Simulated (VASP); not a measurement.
All values below come from PBE GGA, VASP's PBE PAW potentials (set 64) (plane waves; VASP).

The input files of a VASP run:

### INCAR
```
! general
SYSTEM =Ga32As31P
PREC   =Normal
ENCUT  =400
LREAL  =Auto
LASPH  =.True.
ISYM   =0
NELECT =255.0

! electronic loop
EDIFF  =1E-5
NELM   =100
NELMIN =4
ALGO   =Fast
LMAXMIX=4

! smearing
ISMEAR =0
SIGMA  =0.05

! functional
GGA    =PE

! spin
ISPIN  =2
MAGMOM =64*0.0156
NUPDOWN=1

! ions
IBRION =2
NSW    =60
ISIF   =2
EDIFFG =-0.03

! output
LWAVE  =.True.
LCHARG =.False.
LORBIT =10
```

**KPOINTS**
```
Automatic mesh
0
Gamma
1 1 1
0 0 0
```

File POSCAR:
```
Ga32As31P
1.0
 11.5222104212   0.0000000000   0.0000000000
  0.0000000000  11.5222104212   0.0000000000
  0.0000000000   0.0000000000  11.5222104212
Ga As P
32 31 1
direct
  0.5000000000   0.0000000000   0.0000000000
  0.7500000000   0.2500000000   0.0000000000
  0.7500000000   0.0000000000   0.2500000000
  0.0000000000   0.0000000000   0.0000000000
  0.2500000000   0.2500000000   0.0000000000
  0.5000000000   0.5000000000   0.0000000000
  0.7500000000   0.7500000000   0.0000000000
  0.2500000000   0.0000000000   0.2500000000
  0.5017910000   0.2543520000   0.2512100000
  0.7456170000   0.4962150000   0.2506040000
  0.5000000000   0.0000000000   0.5000000000
  0.7462370000   0.2480720000   0.4963340000
  0.7500000000   0.0000000000   0.7500000000
  0.0000000000   0.5000000000   0.0000000000
  0.2500000000   0.7500000000   0.0000000000
  0.0000000000   0.2500000000   0.2500000000
  0.2500000000   0.5000000000   0.2500000000
  0.5000000000   0.7500000000   0.2500000000
  0.0000000000   0.0000000000   0.5000000000
  0.2500000000   0.2500000000   0.5000000000
  0.4981490000   0.5003530000   0.4965860000
  0.7500000000   0.7500000000   0.5000000000
  0.2500000000   0.0000000000   0.7500000000
  0.5000000000   0.2500000000   0.7500000000
  0.7500000000   0.5000000000   0.7500000000
  0.0000000000   0.7500000000   0.2500000000
  0.0000000000   0.5000000000   0.5000000000
  0.2500000000   0.7500000000   0.5000000000
  0.0000000000   0.2500000000   0.7500000000
  0.2500000000   0.5000000000   0.7500000000
  0.5000000000   0.7500000000   0.7500000000
  0.0000000000   0.7500000000   0.7500000000
  0.6250000000   0.1250000000   0.1250000000
  0.8750000000   0.3750000000   0.1250000000
  0.8750000000   0.1250000000   0.3750000000
  0.1250000000   0.1250000000   0.1250000000
  0.3750000000   0.3750000000   0.1250000000
  0.6250000000   0.6250000000   0.1250000000
  0.8750000000   0.8750000000   0.1250000000
  0.3750000000   0.1250000000   0.3750000000
  0.8750000000   0.6250000000   0.3750000000
  0.6250000000   0.1250000000   0.6250000000
  0.8750000000   0.3750000000   0.6250000000
  0.8750000000   0.1250000000   0.8750000000
  0.1250000000   0.6250000000   0.1250000000
  0.3750000000   0.8750000000   0.1250000000
  0.1250000000   0.3750000000   0.3750000000
  0.3750000000   0.6250000000   0.3750000000
  0.6250000000   0.8750000000   0.3750000000
  0.1250000000   0.1250000000   0.6250000000
  0.3750000000   0.3750000000   0.6250000000
  0.6250000000   0.6250000000   0.6250000000
  0.8750000000   0.8750000000   0.6250000000
  0.3750000000   0.1250000000   0.8750000000
  0.6250000000   0.3750000000   0.8750000000
  0.8750000000   0.6250000000   0.8750000000
  0.1250000000   0.8750000000   0.3750000000
  0.1250000000   0.6250000000   0.6250000000
  0.3750000000   0.8750000000   0.6250000000
  0.1250000000   0.3750000000   0.8750000000
  0.3750000000   0.6250000000   0.8750000000
  0.6250000000   0.8750000000   0.8750000000
  0.1250000000   0.8750000000   0.8750000000
  0.6207370000   0.3718100000   0.3762860000
```

POTCAR, in this order: Ga As P (PBE.64 set). Program: vasp_gam.

Output of the run:

OSZICAR:
```
       N       E                     dE             d eps       ncg     rms          rms(c)
DAV:   1     0.153272468556E+04    0.15327E+04   -0.92036E+04   640   0.112E+03
DAV:   2    -0.709466930756E+02   -0.16037E+04   -0.15254E+04   816   0.202E+02
DAV:   3    -0.261461102826E+03   -0.19051E+03   -0.18629E+03   768   0.718E+01
DAV:   4    -0.267461446992E+03   -0.60003E+01   -0.59568E+01   736   0.134E+01
DAV:   5    -0.267613320352E+03   -0.15187E+00   -0.15154E+00   816   0.208E+00    0.207E+01
RMM:   6    -0.262968647477E+03    0.46447E+01   -0.71418E+00   640   0.371E+00    0.121E+01
RMM:   7    -0.262283494611E+03    0.68515E+00   -0.10524E+01   640   0.438E+00    0.286E+00
RMM:   8    -0.262196206443E+03    0.87288E-01   -0.18230E+00   640   0.234E+00    0.107E+00
RMM:   9    -0.262156273018E+03    0.39933E-01   -0.12471E-01   647   0.698E-01    0.437E-01
RMM:  10    -0.262157633503E+03   -0.13605E-02   -0.53959E-02   647   0.338E-01    0.250E-01
RMM:  11    -0.262159721500E+03   -0.20880E-02   -0.95376E-03   640   0.200E-01    0.578E-02
RMM:  12    -0.262159925454E+03   -0.20395E-03   -0.10809E-03   656   0.646E-02    0.327E-02
RMM:  13    -0.262159962801E+03   -0.37347E-04   -0.25803E-04   675   0.288E-02    0.187E-02
RMM:  14    -0.262159997014E+03   -0.34213E-04   -0.97443E-05   591   0.181E-02    0.102E-02
RMM:  15    -0.262159994976E+03    0.20378E-05   -0.17546E-05   405   0.798E-03
   1 F= -.26215999E+03 E0= -.26213940E+03  d E =-.262160E+03  mag=     1.0000
       N       E                     dE             d eps       ncg     rms          rms(c)
DAV:   1    -0.262192635908E+03   -0.32639E-01   -0.90024E-01   736   0.166E+00    0.411E-01
RMM:   2    -0.262198173641E+03   -0.55377E-02   -0.65388E-02   640   0.470E-01    0.122E-01
RMM:   3    -0.262199009364E+03   -0.83572E-03   -0.98191E-03   662   0.194E-01    0.720E-02
RMM:   4    -0.262199034040E+03   -0.24676E-04   -0.15682E-03   666   0.804E-02    0.370E-02
RMM:   5    -0.262199055175E+03   -0.21135E-04   -0.37617E-04   664   0.381E-02    0.155E-02
RMM:   6    -0.262199063598E+03   -0.84233E-05   -0.92529E-05   561   0.174E-02
   2 F= -.26219906E+03 E0= -.26217836E+03  d E =-.390686E-01  mag=     1.0000
       N       E                     dE             d eps       ncg     rms          rms(c)
DAV:   1    -0.262204211978E+03   -0.51568E-02   -0.37164E-01   696   0.107E+00    0.265E-01
RMM:   2    -0.262206496750E+03   -0.22848E-02   -0.26879E-02   640   0.302E-01    0.798E-02
RMM:   3    -0.262206821852E+03   -0.32510E-03   -0.39029E-03   652   0.125E-01    0.454E-02
RMM:   4    -0.262206838954E+03   -0.17102E-04   -0.68261E-04   675   0.524E-02    0.243E-02
RMM:   5    -0.262206846165E+03   -0.72103E-05   -0.13675E-04   628   0.238E-02    0.984E-03
RMM:   6    -0.262206849353E+03   -0.31887E-05   -0.33625E-05   446   0.111E-02
   3 F= -.26220685E+03 E0= -.26218608E+03  d E =-.468544E-01  mag=     1.0000
       N       E                     dE             d eps       ncg     rms          rms(c)
DAV:   1    -0.262206879423E+03   -0.33259E-04   -0.30453E-03   736   0.964E-02    0.243E-02
RMM:   2    -0.262206899453E+03   -0.20029E-04   -0.23170E-04   632   0.282E-02    0.755E-03
RMM:   3    -0.262206902455E+03   -0.30022E-05   -0.35071E-05   457   0.118E-02    0.460E-03
RMM:   4    -0.262206902695E+03   -0.24059E-06   -0.57719E-06   356   0.486E-03
   4 F= -.26220690E+03 E0= -.26218613E+03  d E =-.469077E-01  mag=     1.0000
       N       E                     dE             d eps       ncg     rms          rms(c)
DAV:   1    -0.262212667896E+03   -0.57654E-02   -0.14844E-01   672   0.722E-01    0.163E-01
RMM:   2    -0.262213457144E+03   -0.78925E-03   -0.10567E-02   641   0.191E-01    0.518E-02
RMM:   3    -0.262213622657E+03   -0.16551E-03   -0.18775E-03   680   0.811E-02    0.357E-02
RMM:   4    -0.262213616491E+03    0.61661E-05   -0.22447E-04   641   0.314E-02    0.163E-02
RMM:   5    -0.262213621586E+03   -0.50955E-05   -0.75992E-05   589   0.166E-02
   5 F= -.26221362E+03 E0= -.26219278E+03  d E =-.671889E-02  mag=     1.0000
       N       E                     dE             d eps       ncg     rms          rms(c)
DAV:   1    -0.262214940169E+03   -0.13237E-02   -0.11951E-01   704   0.647E-01    0.150E-01
RMM:   2    -0.262215599306E+03   -0.65914E-03   -0.87601E-03   641   0.173E-01    0.478E-02
RMM:   3    -0.262215743793E+03   -0.14449E-03   -0.15948E-03   688   0.739E-02    0.337E-02
RMM:   4    -0.262215737952E+03    0.58404E-05   -0.18622E-04   643   0.285E-02    0.154E-02
RMM:   5    -0.262215742801E+03   -0.48492E-05   -0.66103E-05   558   0.153E-02
   6 F= -.26221574E+03 E0= -.26219485E+03  d E =-.884011E-02  mag=     1.0000
       N       E                     dE             d eps       ncg     rms          rms(c)
DAV:   1    -0.262216978468E+03   -0.12405E-02   -0.49810E-02   704   0.418E-01    0.862E-02
RMM:   2    -0.262217261505E+03   -0.28304E-03   -0.35044E-03   641   0.110E-01    0.274E-02
RMM:   3    -0.262217315584E+03   -0.54079E-04   -0.58959E-04   680   0.462E-02    0.181E-02
RMM:   4    -0.262217315003E+03    0.58068E-06   -0.74188E-05   574   0.180E-02
   7 F= -.26221732E+03 E0= -.26219643E+03  d E =-.157220E-02  mag=     1.0000
       N       E                     dE             d eps       ncg     rms          rms(c)
DAV:   1    -0.262217463095E+03   -0.14751E-03   -0.25101E-02   704   0.297E-01    0.610E-02
RMM:   2    -0.262217606237E+03   -0.14314E-03   -0.17714E-03   641   0.786E-02    0.200E-02
RMM:   3    -0.262217636597E+03   -0.30360E-04   -0.31487E-04   684   0.335E-02    0.135E-02
RMM:   4    -0.262217636981E+03   -0.38360E-06   -0.39295E-05   462   0.130E-02
   8 F= -.26221764E+03 E0= -.26219676E+03  d E =-.189418E-02  mag=     1.0000
```

**OUTCAR**
```
------------------------ aborting loop because EDIFF is reached ----------------------------------------
  FORCE on cell =-STRESS in cart. coord.  units (eV):
  Direction    XX          YY          ZZ          XY          YZ          ZX
  --------------------------------------------------------------------------------------
  Total       -8.4543053     -8.4409951     -8.4384471     -0.0873435     -0.1278562     -0.0304980
  in kB       -8.8548478     -8.8409071     -8.8382383     -0.0914816     -0.1339136     -0.0319430
  external PRESSURE =      -8.8446644 kB  Pullay stress =       0.0000000 kB
  volume of cell :     1529.70
      direct lattice vectors                 reciprocal lattice vectors
    11.522210421  0.000000000  0.000000000     0.086788903  0.000000000  0.000000000
     0.000000000 11.522210421  0.000000000     0.000000000  0.086788903  0.000000000
     0.000000000  0.000000000 11.522210421     0.000000000  0.000000000  0.086788903
  FREE ENERGIE OF THE ION-ELECTRON SYSTEM (eV)
  ---------------------------------------------------
  free  energy   TOTEN  =      -262.2176369805 eV

  energy  without entropy=     -262.1758877733  energy(sigma->0) =     -262.19676238

 total charge

# of ion       s       p       d       tot
------------------------------------------
    1        1.059   1.129   0.123   2.311
    2        1.059   1.133   0.124   2.316
    3        1.059   1.133   0.124   2.316
    4        1.059   1.132   0.124   2.315
    5        1.059   1.128   0.123   2.311
    6        1.059   1.133   0.124   2.316
    7        1.059   1.127   0.123   2.309
    8        1.059   1.129   0.123   2.311
    9        1.053   1.126   0.126   2.305
   10        1.053   1.123   0.126   2.302
   11        1.059   1.133   0.124   2.316
   12        1.053   1.125   0.126   2.304
   13        1.059   1.127   0.123   2.308
   14        1.059   1.127   0.123   2.309
   15        1.059   1.133   0.124   2.316
   16        1.059   1.132   0.124   2.315
   17        1.059   1.132   0.124   2.316
   18        1.059   1.133   0.124   2.316
   19        1.059   1.127   0.123   2.309
   20        1.059   1.133   0.124   2.316
   21        1.053   1.125   0.126   2.304
   22        1.059   1.133   0.124   2.316
   23        1.059   1.132   0.124   2.315
   24        1.059   1.132   0.124   2.315
   25        1.059   1.133   0.124   2.316
   26        1.059   1.128   0.123   2.310
   27        1.059   1.133   0.124   2.317
   28        1.059   1.128   0.123   2.310
   29        1.059   1.128   0.123   2.310
   30        1.059   1.128   0.123   2.310
   31        1.059   1.128   0.123   2.310
   32        1.059   1.133   0.124   2.316
   33        1.199   1.582   0.024   2.805
   34        1.199   1.581   0.023   2.804
   35        1.199   1.581   0.023   2.804
   36        1.199   1.584   0.024   2.807
   37        1.199   1.582   0.023   2.804
   38        1.199   1.582   0.024   2.804
   39        1.199   1.584   0.024   2.807
   40        1.199   1.583   0.024   2.805
   41        1.199   1.583   0.024   2.805
   42        1.199   1.582   0.023   2.804
   43        1.199   1.583   0.024   2.806
   44        1.199   1.584   0.024   2.807
   45        1.199   1.584   0.024   2.807
   46        1.199   1.584   0.024   2.807
   47        1.199   1.582   0.024   2.805
   48        1.199   1.581   0.023   2.804
   49        1.199   1.583   0.024   2.805
   50        1.199   1.584   0.024   2.807
   51        1.199   1.582   0.024   2.805
   52        1.199   1.582   0.024   2.805
   53        1.199   1.584   0.024   2.807
   54        1.199   1.585   0.024   2.807
   55        1.199   1.583   0.024   2.805
   56        1.199   1.584   0.024   2.806
   57        1.200   1.579   0.023   2.801
   58        1.199   1.584   0.024   2.807
   59        1.199   1.584   0.024   2.807
   60        1.200   1.578   0.023   2.801
   61        1.199   1.584   0.024   2.807
   62        1.200   1.579   0.023   2.802
   63        1.199   1.585   0.024   2.807
   64        1.016   1.486   0.000   2.502
--------------------------------------------------
tot         72.048  86.706   4.699 163.454

 magnetization (x)

# of ion       s       p       d       tot
------------------------------------------
    1       -0.000   0.003   0.002   0.004
    2       -0.000   0.003   0.002   0.005
    3       -0.000   0.003   0.002   0.005
    4       -0.000   0.003   0.002   0.005
    5       -0.000   0.003   0.002   0.004
    6       -0.000   0.003   0.002   0.005
    7       -0.000   0.003   0.002   0.004
    8       -0.000   0.003   0.002   0.004
    9       -0.000   0.002   0.002   0.004
   10       -0.000   0.002   0.002   0.004
   11       -0.000   0.003   0.002   0.005
   12       -0.000   0.002   0.002   0.004
   13       -0.000   0.003   0.002   0.004
   14       -0.000   0.003   0.002   0.004
   15       -0.000   0.003   0.002   0.005
   16       -0.000   0.003   0.002   0.005
   17       -0.000   0.003   0.002   0.005
...
```
(Selected blocks of OUTCAR.)

**CONTCAR**
```
Ga32As31P
   1.00000000000000
    11.5222104212000005    0.0000000000000000    0.0000000000000000
     0.0000000000000000   11.5222104212000005    0.0000000000000000
     0.0000000000000000    0.0000000000000000   11.5222104212000005
  Ga              As              P
    32    31     1
Direct
     0.4998839183766765    0.0005683971767428    0.0003658893058952
     0.7500711558688471    0.2498153910001494    0.0001497166178695
     0.7498870728775883    0.0001408365005182    0.2497455958945338
     0.0000544700148512    0.9999863749143151    0.9999238152249352
     0.2502160249628977    0.2497104464104191    0.0001894202564889
     0.4999273042913980    0.5002636526531979    0.9999246629596709
     0.7501846041685266    0.7493550375197563    0.0004130873158146
     0.2503318486501442    0.0004119427998032    0.2499319572682534
     0.5024873174541319    0.2531315738492887    0.2527342537307579
     0.7457441620059695    0.4959461604915159    0.2536118629756293
     0.4996606039004485    0.0000940938386509    0.4998528144844503
     0.7461528853743717    0.2524133964187718    0.4965726294738734
     0.7502192460385928    0.0001848828914499    0.7496983343343219
     0.9992670625074997    0.5001477164201844    0.0004524490971833
     0.2499576923262433    0.7500723694639183    0.9999133358067186
     0.9997229434895399    0.2500846823381603    0.2498524000534871
     0.2497502390871415    0.4999950640926572    0.2497896436377102
     0.5001108669848982    0.7500109871844134    0.2496951958219988
     0.9995306204104313    0.0003971072585178    0.5002537166359188
     0.2501461410338224    0.2498134847202959    0.4999923302639629
     0.5020441247540411    0.4973343009393399    0.4968872117197663
     0.7500910297097735    0.7493746042412649    0.4998723126148243
     0.2499311361723865    0.9999920663471537    0.7500525799835562
     0.4998915639761776    0.2501586333152550    0.7497835776360100
     0.7500081773062379    0.4997256079941871    0.7491842800024254
     0.9990857175483080    0.7491807632118744    0.2500765878423352
     0.9991017691911431    0.4999096947991832    0.4999769808140664
     0.2500185748834002    0.7497786979392291    0.5003239479892837
     0.9991964309457895    0.2500788041664621    0.7491753421236315
     0.2501657412369715    0.5001026078958679    0.7496412696337060
     0.5000006527453251    0.7495261482351293    0.7494185141064353
     0.0000322530958285    0.7500102078457588    0.7500230290034162
     0.6247564154738260    0.1258492428867029    0.1257696953030600
     0.8738661718043970    0.3751969433006588    0.1259758000163103
     0.8741083620652838    0.1257523232460085    0.3750073346131007
     0.1249672860732082    0.1249659757976720    0.1250345570349667
     0.3755696109897960    0.3749877433628039    0.1255089642884567
     0.6251573492072268    0.6240216635437813    0.1258922897548169
     0.8749956796566734    0.8749366946020611    0.1250238919835986
     0.3756554381079005    0.1257453542778083    0.3747640827987211
     0.8736236162567879    0.6236412243332842    0.3746103926576750
     0.6248983726690447    0.1255538797740901    0.6243102591049157
     0.8737474542159284    0.3745502283935387    0.6237254223282184
     0.8750417395675827    0.1250622233721802    0.8749722389738639
     0.1248696845790871    0.6251021920370069    0.1249880130440220
     0.3749421145574758    0.8750676764278066    0.1249482259161462
     0.1248588838724647    0.3750247827863212    0.3750842080707465
     0.3754683960216900    0.6245206676986125    0.3748562064318012
     0.6250401644316703    0.8749723057484881    0.3749972394699194
     0.1249753025540115    0.1250887593009687    0.6249863351166554
     0.3755732798743580    0.3751600936080154    0.6242168919353912
     0.6247365318195943    0.6240687057307233    0.6239856150040164
     0.8749389499844292    0.8747856070180884    0.6248820273364694
     0.3750452314740165    0.1250159214432387    0.8749581659837200
     0.6250700748332764    0.3750534585110729    0.8749470353470787
     0.8748594235345599    0.6248328541984517    0.8747712047330176
     0.1247877514843123    0.8749133981931894    0.3748309153861821
     0.1247210959942041    0.6248431053029292    0.6249075455729619
     0.3750047890603352    0.8749917913522794    0.6250096207153872
     0.1247414264192104    0.3749831196683813    0.8750244370465772
     0.3749703133706121    0.6250801275299179    0.8749151117704239
     0.6248913525944318    0.8748882384308679    0.8751382131475040
     0.1250224468730171    0.8749948608517149    0.8750464463260752
     0.6237529391901817    0.3744351023978935    0.3754528681592716
```

The cell is charged, with a uniform compensating background. The supercell is sampled at Γ alone, which is coarse: total energies, pressure and levels can be off, energies of defects by several tenths of an eV.

The cell is a supercell with a defect, built from GaAs (zinc blende): P_As, charge +1. P and As have the same number of valence electrons, and the missing electron leaves a hole spread over all the As sites (moments of about 0.016 μB each, 0.012 on P). This is a hole in the valence band of the host, not a charge state bound to the defect.
